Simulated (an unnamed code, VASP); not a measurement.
# PtAu (Au-Pt stack, (100) layers): VASP beside the unnamed code, part 2 of 2

One calculation is typed for both programs; each brings its own data sets. How far apart do they land? The cell is taken from a series of runs on this material, whose earlier steps may have relaxed, scaled, displaced or heated it; both programs get it as it stands.

VASP 6.6.1 and the unnamed code.

So far: Starting point; VASP: zone-centre phonons, PBEsol.

### Step 3. The unnamed code: zone-centre phonons, PBEsol

Level of this step: the unnamed code beside VASP: Kohn-Sham DFT, plane waves, PBEsol (unnamed code).

The unnamed code runs on its PAW soft_1 files.

The same cell, functional, mesh and smearing now go to the unnamed code, which takes its cutoff from its data sets.

File input.yaml:

```yaml
crystal:
  lattice:
    - [2.641065496, 0.0, 0.0]
    - [0.0, 2.641065496, 0.0]
    - [0.0, 0.0, 27.7199997952]
  atoms:
    - { symbol: Au, position: [0.0, 0.0, 0.1946018262] }
    - { symbol: Pt, position: [0.5, 0.5, 0.2729306448] }
  periodic: [true, true, false]
kpoints:
  mp_grid: { grid: [20, 20, 1] }
hamiltonian:
  xc: pbesol
  pseudopotentials: { kind: paw, paw: { folder: soft_1 }, xc_functional: pbe }
scf:
  occupations: { method: fermi_dirac, width: 0.1 }
output:
  eigenvalues: true
phonons:
  method: dfpt
  qpoints: [[0, 0, 0], [0.0, 0.25, 0.0], [0.0, 0.5, 0.0]]
```

Run with:

```console
> dft run input.yaml --threads 4 --pin off --max-ram 12288MiB --backend cpu --events-out ev --progress --plain --runs-dir out
```

Numbers of over 12 decimals in the logs are rounded to 6 here.

What it wrote:

```text
Engine: dft, aarch64-unknown-linux-gnu
Pseudopotentials: kind: paw
Pseudopotential: Au, paw, valence charge 19, recommended cutoff 420 eV (normal), soft_1/Au.paw
Pseudopotential: Pt, paw, valence charge 18, recommended cutoff 420 eV (normal), soft_1/Pt.paw
Functional definition: PBEsol
  exchange = pbesol_x
  correlation = pbesol_c
Crystal: 2 atoms, lattice volume = 193.353 Å³
Basis set: ecut = 420 eV, 3785 PW (Γ), exchange–correlation on 36×36×384 points (8 copies of the dense FFT grid, shifted against one another)
Bands: 23, of which v1, the nominal top of the filled ones, is band 19 counted from 1 (18 counted from 0)
Symmetry: 8 space group operations
k-points: 66 of 400
Non-local potential: Au, projectors of the file, l = 0: 3, l = 1: 2, l = 2: 2, l = 3: 1
Non-local potential: Pt, projectors of the file, l = 0: 3, l = 1: 2, l = 2: 2, l = 3: 1
PAW form: soft (Blöchl's): semilocal exchange-correlation on the pseudo side does not see the compensation charge
PAW frozen core: Au, regenerated for the run's functional, and the local potential with it (the file was generated under x = pbe(κ = 0.804, μ = 0.219515), c = pbe(β = 0.066725))
PAW frozen core: Pt, regenerated for the run's functional, and the local potential with it (the file was generated under x = pbe(κ = 0.804, μ = 0.219515), c = pbe(β = 0.066725))
PAW one-centre angular grid: Au, 590 points (default); XC on 64 Gauss nodes
PAW one-centre angular grid: Pt, 590 points (default); XC on 64 Gauss nodes
Initial density: superposition of atomic densities (neutral atoms: chi_scale 0, normalization atom)
Initial wavefunctions: pseudopotential atomic-orbital guess
Functional: x = pbesol(κ = 0.804, μ = 0.123457), c = pbesol(β = 0.046)
SCF iter   1: F=—  HF=-25393.344909 eV  |F-HF|=—  |Δ(HF+E_count)|=         —  Δρ=3.40e-2  dr2=3.57e0  ethr=3.10e-3  ⟨swp⟩=13.0  Hψ=12201  notcnv=0
preconditioner: auto → LDOS  [metal: Δε(μ)=0.022 eV  Ē_g=8.087 eV  σ=0.100 eV  W_gap=0.05  n_scr=18 (ndim 8)  ℏωp=12.2 eV  f_vac=0.775  D(μ)=2.23/eV (n_scr^D=12)  β→1.0]
SCF iter   2: F=—  HF=-25393.131280 eV  |F-HF|=—  |Δ(HF+E_count)|=   2.14e-1  Δρ=2.84e-2  dr2=2.14e0  ethr=3.10e-3  ⟨swp⟩=3.9  Hψ=4705  notcnv=0  defer=10
SCF iter   3: F=—  HF=-25392.656615 eV  |F-HF|=—  |Δ(HF+E_count)|=   4.75e-1  Δρ=4.86e-3  dr2=1.11e-1  ethr=3.10e-3  ⟨swp⟩=3.1  Hψ=3961  notcnv=0  defer=9
SCF iter   4: F=—  HF=-25392.641900 eV  |F-HF|=—  |Δ(HF+E_count)|=   1.47e-2  Δρ=2.31e-3  dr2=4.28e-2  ethr=3.00e-4  ⟨swp⟩=3.3  Hψ=4013  notcnv=0  defer=9
SCF iter   5: F=—  HF=-25392.635764 eV  |F-HF|=—  |Δ(HF+E_count)|=   6.14e-3  Δρ=5.95e-4  dr2=2.00e-3  ethr=1.16e-4  ⟨swp⟩=3.0  Hψ=2880  notcnv=0  defer=9
SCF iter   6: F=—  HF=-25392.636041 eV  |F-HF|=—  |Δ(HF+E_count)|=   2.77e-4  Δρ=1.40e-4  dr2=8.55e-5  ethr=5.40e-6  ⟨swp⟩=3.3  Hψ=3434  notcnv=0  defer=9
SCF iter   7: F=—  HF=-25392.636055 eV  |F-HF|=—  |Δ(HF+E_count)|=   1.40e-5  Δρ=6.16e-5  dr2=5.67e-6  ethr=2.31e-7  ⟨swp⟩=3.4  Hψ=3518  notcnv=0  defer=9
SCF iter   8: F=—  HF=-25392.636065 eV  |F-HF|=—  |Δ(HF+E_count)|=   9.74e-6  Δρ=1.52e-5  dr2=5.75e-7  ethr=1.53e-8  ⟨swp⟩=3.3  Hψ=3454  notcnv=0  defer=9
SCF iter   9: F=—  HF=-25392.636040 eV  |F-HF|=—  |Δ(HF+E_count)|=   2.46e-5  Δρ=3.10e-6  dr2=3.39e-8  ethr=1.55e-9  ⟨swp⟩=3.7  Hψ=3243  notcnv=0  defer=9
SCF iter  10: F=—  HF=-25392.636040 eV  |F-HF|=—  |Δ(HF+E_count)|=   1.01e-7  Δρ=7.17e-7  dr2=1.21e-9  ethr=9.15e-11  ⟨swp⟩=3.5  Hψ=3441  notcnv=0  defer=9
SCF iter  11: F=—  HF=-25392.636040 eV  |F-HF|=—  |Δ(HF+E_count)|=   6.13e-9  Δρ=2.01e-7  dr2=7.14e-11  ethr=3.26e-12  ⟨swp⟩=3.6  Hψ=3352  notcnv=0  defer=9
SCF iter  12: F=-25392.636040 eV  HF=-25392.636040 eV  |F-HF|=9.71e-10  |Δ(HF+E_count)|=   2.36e-9  Δρ=5.26e-8  dr2=3.38e-12  ethr=1.00e-12  ⟨swp⟩=18.3  Hψ=12702  notcnv=0
SCF 1 converged in 12 iterations: F = -25392.636040 eV  dr2 = 3.38e-12
  greatest PAW one-centre occupation: 1.000 electrons in one spin orbital (limit 2), on the Au atom at site 0 (counted from 0), in its partial waves of l = 0
NSCF: frozen V_eff on 66 k-points
WARN: eigensolver did not converge (k=10): 1 band(s) unlocked after 3 eigensolves, warm-restarted (20 sweeps on the last) at ethr=1.70e-12 eV (storage-precision floor; scheduled 1.00e-12 eV) (lowest unlocked band 22, counted from 0; max residual 5.74e-6 eV among the unlocked bands, 5.74e-6 eV over every band; other slots of this pass that fall short are told together in one closing line; warning suppressed until the next SCF loop or pass starts)
WARN: eigensolver did not converge in 4 slots of this pass, the one above among them; of largest residual over every band (k=20): 1 band(s) unlocked (lowest unlocked band 22, counted from 0; max residual 1.67e-5 eV among the unlocked bands, 1.67e-5 eV over every band); of lowest unlocked band (k=10): band 22
NSCF: frozen V_eff on 121 k-points
DFPT response loops at q = (0, 0, 0) (fractional): preconditioner auto → none (partly filled bands, converged f_vac=0.775); β = 0.50; Broyden in place of MSR1
NSCF: frozen V_eff on 440 k-points
DFPT response loops at q = (0, 0.25, 0) (fractional): mixed as the last ones told, above
NSCF: frozen V_eff on 242 k-points
DFPT response loops at q = (0, 0.5, 0) (fractional): mixed as the last ones told, above
SCF converged after 12 iterations
Free energy (F): -25392.636040 eV
Harris-Foulkes:  -25392.636040 eV  (|F-HF|=9.71e-10)
Internal energy: -25392.566924 eV  (E = F + TS)
E sigma→0 (E₀):  -25392.601482 eV
Entropy (-TS):   -0.069116 eV (-34.558 meV/atom)
Fermi energy:    -5.752706 eV
--- Per-component energies (eV) ---
  E_band       = -1335.932553
  E_kinetic    = 1175.536090
  E_local      = -102573.305996  (includes V_loc(G=0)·N_el)
  E_nonlocal   = 309.302962
  E_hartree    = 50500.778094
  E_xc         = -443.441877
  E_vxc        = -529.638223  (∫ρ·V_xc dr)
  E_paw        = -18936.835871  (= ΣΔE_a)
  E_vpaw       = -719.386572  (= ΣTr[D̂ρ^β])
  E_aug_tail   = 0.002728  (compensation charges beyond the density's cutoff)
  E_ewald      = 44574.800388
  E_core_change = 0.596558  (= ΣΔE_core)
  E_smearing   = -0.069116  (= −TS)
  E_closure    = 0.000000  (closes the sum)
  Σ components = -25392.636040   (vs F -25392.636040, Δ=0.00e0)
--- Band table (eV; the first three rows and the last of 66) ---
  k-point 0: bands = [... 15 lower, -7.3441, -7.0841, -5.9464, -5.9464, -5.2520, -4.5521, -0.3477, 0.1232]
  k-point 1: bands = [... 15 lower, -7.2203, -7.1406, -6.1695, -5.9372, -5.3085, -4.2815, -0.2955, 0.1790]
  k-point 2: bands = [... 15 lower, -7.2973, -6.9902, -6.5605, -5.9164, -5.4668, -3.7165, -0.1397, 0.3459]
  k-point 65: bands = [... 15 lower, -6.3075, -5.6898, -3.7070, -0.7415, -0.7415, 3.0192, 3.3010, 3.3010]
--- Phonons (Γ-DFPT): 4 representative perturbations + reference (Σ response iterations 20) ---
  ASR residual: 2.729e-4 → 0.000e0 eV/Å²; symmetrization residual: 1.404e-5 eV/Å²
  ASR residual per site (eV/Å²): 1.18e-4 2.73e-4
  Γ frequencies (cm⁻¹): 0.00 0.00 0.00 56.87 56.87 124.84
  non-analytic LO–TO correction: not included (Born effective charges unavailable; polar crystals: no LO–TO splitting at Γ)
--- Phonons (arbitrary-q DFPT): 3 explicit q-points ---
  q = [0, 0, 0] (of the zone-centre solve; hermiticity 5.00e-6, symmetrization 5.99e-12): -0.00 0.00 0.00 56.87 56.87 124.84
  q = [0, 0.25, 0] (6 solved perturbations on 220 of 400 k-point pairs; hermiticity 6.24e-6, symmetrization 4.05e-9): 14.31 26.77 52.54 89.19 126.96 145.88
  q = [0, 0.5, 0] (6 solved perturbations on 121 of 400 k-point pairs; hermiticity 3.05e-6, symmetrization 3.17e-9): 13.76 38.69 52.65 59.21 162.48 193.64
  sum rule: each row above includes the acoustic sum rule's correction from the zone centre's row sums; it moved no ω² by more than (0.62 cm⁻¹)²
```

The job ended after 5.6 min (4 threads of Arm Neoverse V1, shared host; peak memory 2.1 GiB).

### Step 4. Comparison

Known differences besides the potentials themselves: the unnamed code cuts the interaction across the vacuum, VASP repeats the sheet without a dipole correction; the data sets hold 37 valence electrons in the unnamed code (on its PAW soft_1 files) and 21 in VASP; the cutoff is 420 eV in the unnamed code and 500 eV in VASP; the unnamed code makes its cores anew for this functional, VASP keeps those of its PBE data sets. Total energies have different zeros and are not compared.

Compared:

| quantity | unnamed code | VASP | difference |
| --- | --- | --- | --- |
| optical mode 1 to 2 (cm⁻¹) | 56.9 | 57.0 | -0.27 % |
| optical mode 3 (cm⁻¹) | 124.8 | 124.9 | -0.06 % |

Modes are paired by rising frequency, not by their patterns, so a pair may set unlike modes beside each other; they are those without the splitting of longitudinal modes. Where the cell holds vacuum, a pressure given here is an average over it and none of the material.

### Step 5. Results

| Item | Value |
| --- | --- |
| r.m.s. difference of the optical zone-centre modes, each program's sorted by frequency (zone-centre phonons, PBEsol) | 0.13 cm⁻¹ |

The r.m.s. difference of the optical zone-centre modes, each program's sorted by frequency is 0.13 cm⁻¹ (zone-centre phonons, PBEsol). The data sets hold unlike numbers of valence electrons (37 in the unnamed code and 21 in VASP), so part of the differences may come from the potentials. Such differences can come from data sets, numerical settings and the points named under the comparisons, not from the functional's error against experiment.

[Lines on the potential files, build, host, timing and source positions are cut from VASP's logs without a mark.]

[Logs are printed without paths, hosts, clocks, repeated set-up lines and the standing remarks that a program may print on its own settings, such as how far it seeks lower states.]

[Hosts, paths, dates, database ids (printed as entryN), source tags and the programs' standing remarks are cut or masked in the printed files.]

[VASP runs that did not converge can be left out without a line of their own.]
